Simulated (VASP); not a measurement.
# BeCd (Pm-3m) in VASP: vibrations by perturbation theory with LDA

Aim: the vibrations by perturbation theory of BeCd with LDA.

Everything below comes from runs of VASP 6.6.1. Logs are shortened: lines on timing, memory, paths and dates and some standing lists are left out, and cuts for length are marked.

## 1. The cell of the first run

It takes space group Pm-3m (No. 221, cubic). The conventional cell has a = 3.017 Å, b = 3.017 Å, c = 3.017 Å, α = 90.00°, β = 90.00°, γ = 90.00°. Be (site symmetry m-3m) has 8 Cd at 2.61 Å and 6 Be at 3.02 Å within 3.4 Å. Cd (site symmetry m-3m) has 8 Be at 2.61 Å and 6 Cd at 3.02 Å within 3.4 Å.

## 2. Vibrations by perturbation theory, LDA

Input file INCAR:

```
PREC = Accurate
ENCUT = 520
EDIFF = 1E-8
ISMEAR = 1
SIGMA = 0.2
LREAL = False
LASPH = True
NELM = 100
ALGO = Fast
ISIF = 2
LWAVE = False
LCHARG = True
IBRION = 8
NSW = 1
```

Input file KPOINTS:

```
Automatic mesh
0
Gamma
  16 16 16
```

Input file POSCAR:

```
BeCd
1.0
    3.0172243975      0.0000000000      0.0000000000
    0.0000000000      3.0172243975      0.0000000000
    0.0000000000      0.0000000000      3.0172243975
Be Cd
1 1
Direct
    0.0000000000      0.0000000000      0.0000000000
    0.5000000000      0.5000000000      0.5000000000
```

Potentials or basis: VASP PAW LDA potentials, release 64 (Be, Cd).

The run is started by

```console
$ cat potpaw_LDA.64/Be/POTCAR potpaw_LDA.64/Cd/POTCAR > POTCAR
$ mpirun -np 1 vasp_std > vasp.out
```

OUTCAR:

```text
PREC = Accurate
   ENCUT = 520
   EDIFF = 1E-8
   ISMEAR = 1
   LREAL = False
   LASPH = True
   NELM = 100
   ISIF = 2
   IBRION = 8
   NSW = 1

 ion  position               nearest neighbor table
   1  0.000  0.000  0.000-   2 2.61   2 2.61   2 2.61   2 2.61   2 2.61   2 2.61   2 2.61   2 2.61

   2  0.500  0.500  0.500-   1 2.61   1 2.61   1 2.61   1 2.61   1 2.61   1 2.61   1 2.61   1 2.61

  LATTYP: Found a simple cubic cell.
 ALAT       =     3.0172243975

  Lattice vectors:

 A1 = (   3.0172243975,   0.0000000000,   0.0000000000)
 A2 = (   0.0000000000,   3.0172243975,   0.0000000000)
 A3 = (   0.0000000000,   0.0000000000,   3.0172243975)

Analysis of symmetry for initial positions (statically):
=====================================================================
 Subroutine PRICEL returns:
 Original cell was already a primitive cell.

 Routine SETGRP: Setting up the symmetry group for a
 simple cubic supercell.

 Subroutine GETGRP returns: Found 48 space group operations
 (whereof 48 operations were pure point group operations)
 out of a pool of 48 trial point group operations.

The static configuration has the point symmetry O_h .

Analysis of symmetry for dynamics (positions and initial velocities):
=====================================================================
 Subroutine PRICEL returns:
 Original cell was already a primitive cell.

 Routine SETGRP: Setting up the symmetry group for a
 simple cubic supercell.

 Subroutine GETGRP returns: Found 48 space group operations
 (whereof 48 operations were pure point group operations)
 out of a pool of 48 trial point group operations.

The dynamic configuration has the point symmetry O_h .

 Subroutine INISYM returns: Found 48 space group operations
 (whereof 48 operations are pure point group operations),
 and found     1 'primitive' translations

----------------------------------------------------------------------------------------

                                     Primitive cell

  volume of cell :      27.4677

  direct lattice vectors                    reciprocal lattice vectors
     3.017224398  0.000000000  0.000000000     0.331430437  0.000000000  0.000000000
     0.000000000  3.017224398  0.000000000     0.000000000  0.331430437  0.000000000
     0.000000000  0.000000000  3.017224398     0.000000000  0.000000000  0.331430437

  length of vectors
     3.017224398  3.017224398  3.017224398     0.331430437  0.331430437  0.331430437

  position of ions in fractional coordinates (direct lattice)
     0.000000000  0.000000000  0.000000000
     0.500000000  0.500000000  0.500000000

  ion indices of the primitive-cell ions
   primitive index   ion index
                 1           1
                 2           2

----------------------------------------------------------------------------------------

 KPOINTS: Automatic mesh

Automatic generation of k-mesh.
 Grid dimensions read from file:
 generate k-points for:   16   16   16

 Generating k-lattice:

  Cartesian coordinates                     Fractional coordinates (reciprocal lattice)
     0.020714402  0.000000000  0.000000000     0.062500000  0.000000000  0.000000000
     0.000000000  0.020714402  0.000000000     0.000000000  0.062500000  0.000000000
     0.000000000  0.000000000  0.020714402     0.000000000  0.000000000  0.062500000

  Length of vectors
     0.020714402  0.020714402  0.020714402

  Shift w.r.t. Gamma in fractional coordinates (k-lattice)
     0.000000000  0.000000000  0.000000000

 Subroutine IBZKPT returns following result:
 ===========================================

[... 83 lines left out ...]
 maximum number of plane-waves:       756
 NGX is ok and might be reduce to    24
   NGX = 11   NGY = 11   NGZ = 11

--------------------------------------- Ionic step        1  -------------------------------------------

 number of electron      14.0000003 magnetization

 Free energy of the ion-electron system (eV)
  ---------------------------------------------------
  ext. energy  EPLUGINS =         0.00000000
  ---------------------------------------------------
  free energy    TOTEN  =        -4.77375908 eV

  energy without entropy =       -4.77323042  energy(sigma->0) =       -4.77358286

 E-fermi :   5.4517     XC(G=0): -11.5889

 val. band max:        5.4210472246   @ k =   0.1875   0.1250   0.0000
 cond. band min:       5.4540195959   @ k =   0.3750   0.3750   0.1250
 fundamental gap:      0.0329723713
 Fermi energy:         5.4516807701

 k-point     1 :       0.0000    0.0000    0.0000
  band No.  band energies     occupation
      1      -5.7396      2.00000
      2      -5.4010      2.00000
      3      -5.4010      2.00000
      4      -4.1439      2.00000
      5      -4.1439      2.00000
      6      -4.1439      2.00000
      7       7.9307     -0.00000
      8       7.9307     -0.00000
      9       7.9307     -0.00000
     10      14.3779      0.00000
     11      14.3781      0.00000
[... 309 lines left out ...]
 k-point    24 :       0.5000    0.1250    0.0000
  band No.  band energies     occupation
      1      -5.1944      2.00000
      2      -4.9443      2.00000
      3      -4.8364      2.00000
      4      -4.6259      2.00000
      5      -4.1606      2.00000
      6      -0.8485      2.00000
      7      -0.6956      2.00000
      8      10.0371      0.00000
      9      11.4263      0.00000
     10      12.0372      0.00000
     11      15.5035      0.00000

 [... further k-points ...]

------------------------ aborting loop because EDIFF is reached ----------------------------------------

  FORCE on cell =-STRESS in cart. coord.  units (eV):
  Direction    XX          YY          ZZ          XY          YZ          ZX
  --------------------------------------------------------------------------------------
  -------------------------------------------------------------------------------------
  Total        0.1413360      0.1413360      0.1413360     -0.0000000      0.0000000      0.0000000
  in kB        8.2440458      8.2440458      8.2440458     -0.0000000      0.0000000      0.0000000
  external PRESSURE =       8.2440458 kB  Pullay stress =       0.0000000 kB

 VOLUME and BASIS-vectors are now :
 -----------------------------------------------------------------------------
  energy-cutoff  :      520.00
  volume of cell :       27.47
      direct lattice vectors                 reciprocal lattice vectors
     3.017224398  0.000000000  0.000000000     0.331430437  0.000000000  0.000000000
     0.000000000  3.017224398  0.000000000     0.000000000  0.331430437  0.000000000
     0.000000000  0.000000000  3.017224398     0.000000000  0.000000000  0.331430437

 POSITION                                       TOTAL-FORCE (eV/Angst)
 -----------------------------------------------------------------------------------
      0.00000      0.00000      0.00000         0.000000      0.000000      0.000000
      1.50861      1.50861      1.50861         0.000000      0.000000      0.000000
 -----------------------------------------------------------------------------------
    total drift:                                0.000000     -0.000000     -0.000000

  FREE ENERGIE OF THE ION-ELECTRON SYSTEM (eV)
  ---------------------------------------------------
  free  energy   TOTEN  =        -4.7737590818 eV

  energy  without entropy=       -4.7732304248  energy(sigma->0) =       -4.77358286

[... ionic steps 2 to 3 ...]

--------------------------------------- Ionic step        4  -------------------------------------------

------------------------ aborting loop because EDIFF is reached ----------------------------------------

[... ionic steps 5 to 6 ...]

--------------------------------------- Ionic step        7  -------------------------------------------

 Free energy of the ion-electron system (eV)
  ---------------------------------------------------
  ---------------------------------------------------
  free energy    TOTEN  =        -0.42028969 eV

  energy without entropy =       -0.42028969

------------------------ aborting loop because EDIFF is reached ----------------------------------------

 INTERNAL STRAIN TENSOR  FOR ION    2  DIRECTION 1   (eV/Angst):
 -----------------------------------------------------------------------------
     0.01248 -0.00000  0.00000
    -0.00000  0.00289  0.00000
     0.00000  0.00000  0.00289

 INTERNAL STRAIN TENSOR FOR ION    2 for displacements in x,y,z  (eV/Angst):
          X           Y           Z          XY          YZ          ZX
  --------------------------------------------------------------------------------
  x     0.00000     0.00000     0.00000     0.00000     0.00000     0.00000
  y     0.00000     0.00000     0.00000     0.00000     0.00000     0.00000
  z     0.00000     0.00000     0.00000     0.00000     0.00000     0.00000

 SECOND DERIVATIVES (NOT SYMMETRIZED)
 ------------------------------------
               1X          1Y          1Z          2X          2Y          2Z
  1X    -2.768179   -0.000000    0.000000    2.768179    0.000000   -0.000000
  1Y     0.000000   -2.768179   -0.000000   -0.000000    2.768179    0.000000
  1Z     0.000000    0.000000   -2.768179   -0.000000   -0.000000    2.768179
  2X     2.771620   -0.000000   -0.000000   -2.771620    0.000000    0.000000
  2Y    -0.000000    2.771620    0.000000    0.000000   -2.771620   -0.000000
  2Z     0.000000    0.000000    2.771620   -0.000000   -0.000000   -2.771620

 Eigenvectors and eigenvalues of the dynamical matrix
 ----------------------------------------------------

   1 f  =    9.004944 THz    56.579731 2PiTHz  300.372596 cm-1    37.241439 meV
             X         Y         Z           dx          dy          dz
      0.000000  0.000000  0.000000     0.962126    0.000000   -0.000000
      1.508612  1.508612  1.508612    -0.272604   -0.000000    0.000000
[... 21 lines left out ...]
   6 f/i=    0.001467 THz     0.009218 2PiTHz    0.048936 cm-1     0.006067 meV
             X         Y         Z           dx          dy          dz
      0.000000  0.000000  0.000000     0.269642   -0.040076   -0.000000
      1.508612  1.508612  1.508612     0.951673   -0.141443    0.000000

--------------------------------------------------------------------------------------------------------

 ELASTIC MODULI CONTR FROM IONIC RELAXATION (kBar)
 Direction    XX          YY          ZZ          XY          YZ          ZX
 --------------------------------------------------------------------------------
 XX           0.0000      0.0000      0.0000      0.0000      0.0000      0.0000
 YY           0.0000      0.0000      0.0000      0.0000      0.0000      0.0000
 ZZ           0.0000      0.0000      0.0000      0.0000      0.0000      0.0000
 XY           0.0000      0.0000      0.0000      0.0000      0.0000      0.0000
 YZ           0.0000      0.0000      0.0000      0.0000      0.0000      0.0000
 ZX           0.0000      0.0000      0.0000      0.0000      0.0000      0.0000
 --------------------------------------------------------------------------------
```

It took 1.7 min on 1 thread of Intel Xeon 6975P-C (Granite Rapids), shared host; peak memory 0.36 GiB.

What came out:

| Item | Value |
| --- | --- |
| Highest phonon frequency at Γ | 300 cm⁻¹ |

Phonon frequencies in cm⁻¹ (negative: imaginary):
| q point | frequencies |
| --- | --- |
| (0.000, 0.000, 0.000) | 0 0 0 300 300 300 |
